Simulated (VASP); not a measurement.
```
NaSrCl3
1.0
    5.42182     0.00000     0.00000
    0.00000     5.42182     0.00000
    0.00000     0.00000     5.42182
Na Sr Cl
1 1 3
Direct
  0.00000   0.00000   0.00000
  0.50000   0.50000   0.50000
  0.00000   0.50000   0.50000
  0.50000   0.50000   0.00000
  0.50000   0.00000   0.50000
```

The base run (VASP): PBE GGA, plane waves, VASP's PBE PAW potentials (set 64). Settings: 400 eV cut-off, 4×4×4 Γ-centred mesh, Gaussian smearing of 0.050 eV, potentials Na_pv Sr_sv Cl.

The base run took about 10 core-seconds. Times come from single runs on busy shared machines, so they are rough: good to a factor of about 2.

Pressures at a finite cut-off, here 400 eV, hold a Pulay part, which wasn't tested here.

| setting | cost over the base run | electronic steps | pressure (GPa) |
|---|---|---|---|
| GGA = RP | within a factor of 2 | 15 | 4.76 |
| GGA = 91 | within a factor of 2 | 14 | 3.41 |
| base run | reference | 14 | 3.51 |
| GGA = RE | within a factor of 2 | 15 | 4.55 |
| AGGAC = 0.0, GGA = BO, LUSE_VDW = .TRUE., PARAM1 = 0.1833333333, PARAM2 = 0.22 | about 4 times | 14 | 2.79 |
| GGA removed, LMIXTAU = .TRUE., METAGGA = R2SCAN | [?] | [?] | [?] |

Fill in the missing entries.

- GGA removed, LMIXTAU = .TRUE., METAGGA = R2SCAN, cost over the base run: about 5 times
- GGA removed, LMIXTAU = .TRUE., METAGGA = R2SCAN, electronic steps: 25
- GGA removed, LMIXTAU = .TRUE., METAGGA = R2SCAN, pressure (GPa): 3.21

Not every run of the series is listed.

The structure was generated: NaSrCl3 was put into the cubic-perovskite type (Pm-3m), which need not be its known phase. The cell was not relaxed at this level.
